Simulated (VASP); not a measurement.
Output of a VASP run:

File OSZICAR:
```
       N       E                     dE             d eps       ncg     rms          rms(c)
DAV:   1     0.105648565499E+03    0.10565E+03   -0.98532E+03   560   0.124E+03
DAV:   2     0.303004143310E+01   -0.10262E+03   -0.99706E+02   716   0.253E+02
DAV:   3    -0.105278434272E+01   -0.40828E+01   -0.40765E+01   602   0.449E+01
DAV:   4    -0.107780437692E+01   -0.25020E-01   -0.25019E-01   680   0.428E+00
DAV:   5    -0.107803884617E+01   -0.23447E-03   -0.23447E-03   632   0.391E-01    0.257E+00
DAV:   6    -0.842523691500E+00    0.23552E+00   -0.42987E-01   638   0.371E+00    0.150E+00
DAV:   7    -0.820689032763E+00    0.21835E-01   -0.13940E-01   596   0.185E+00    0.825E-01
DAV:   8    -0.822218192056E+00   -0.15292E-02   -0.18210E-02   584   0.100E+00    0.136E-01
DAV:   9    -0.822038967877E+00    0.17922E-03   -0.15204E-03   668   0.233E-01    0.729E-02
DAV:  10    -0.822227404412E+00   -0.18844E-03   -0.43949E-04   572   0.122E-01    0.218E-02
DAV:  11    -0.822224762606E+00    0.26418E-05   -0.39283E-05   632   0.468E-02    0.610E-03
DAV:  12    -0.822225976124E+00   -0.12135E-05   -0.35279E-06   590   0.135E-02    0.206E-03
DAV:  13    -0.822226153604E+00   -0.17748E-06   -0.27274E-07   630   0.371E-03    0.513E-04
DAV:  14    -0.822226218771E+00   -0.65167E-07   -0.22639E-08   346   0.108E-03
   1 F= -.82222622E+00 E0= -.82222622E+00  d E =-.718379E-17
```

File OUTCAR:
```
------------------------ aborting loop because EDIFF is reached ----------------------------------------
  FORCE on cell =-STRESS in cart. coord.  units (eV):
  Direction    XX          YY          ZZ          XY          YZ          ZX
  --------------------------------------------------------------------------------------
  Total       -0.5504307     -0.5504307     -0.5504307      0.0000000     -0.0000000      0.0000000
  in kB      -13.7005097    -13.7005097    -13.7005097      0.0000000     -0.0000000      0.0000000
  external PRESSURE =     -13.7005097 kB  Pullay stress =       0.0000000 kB
  volume of cell :       64.37
      direct lattice vectors                 reciprocal lattice vectors
     4.007671906  0.000000000  0.000000000     0.249521424  0.000000000  0.000000000
     0.000000000  4.007671906  0.000000000     0.000000000  0.249521424  0.000000000
     0.000000000  0.000000000  4.007671906     0.000000000  0.000000000  0.249521424
  FREE ENERGIE OF THE ION-ELECTRON SYSTEM (eV)
  ---------------------------------------------------
  free  energy   TOTEN  =        -0.8222262188 eV

  energy  without entropy=       -0.8222262188  energy(sigma->0) =       -0.82222622
```
(Selected blocks of OUTCAR.)

### POSCAR
```
TlBr
1
    4.0076719056     0.0000000000     0.0000000000
    0.0000000000     4.0076719056     0.0000000000
    0.0000000000     0.0000000000     4.0076719056
Tl Br
1 1
Direct
  0.0000000000   0.0000000000   0.0000000000
  0.5000000000   0.5000000000   0.5000000000
```

Problem. Write an INCAR and KPOINTS that could have produced this output.

Solution. This is not unique; one that fits is the input of the run itself, vdW-DF-cx, plane waves, VASP's PBE PAW potentials (set 64).

**INCAR**
```
SYSTEM = TlBr
PREC = Accurate
ENCUT = 520
EDIFF = 1E-7
NELM = 100
ALGO = Normal
LREAL = .FALSE.
LASPH = .TRUE.
ISMEAR = 0
SIGMA = 0.05
GGA = CX
LUSE_VDW = .TRUE.
AGGAC = 0.0
LMAXMIX = 4
LWAVE = .FALSE.
LCHARG = .FALSE.
ISIF = 2
```

File KPOINTS:
```
Automatic mesh
0
Gamma
7 7 7
0 0 0
```

POTCAR, in this order: Tl_d Br (PBE.64 set). Program: vasp_std.

The compound is TlBr in the CsCl type structure. This cell is one point of a volume scan, at 1.06 of the reference volume.
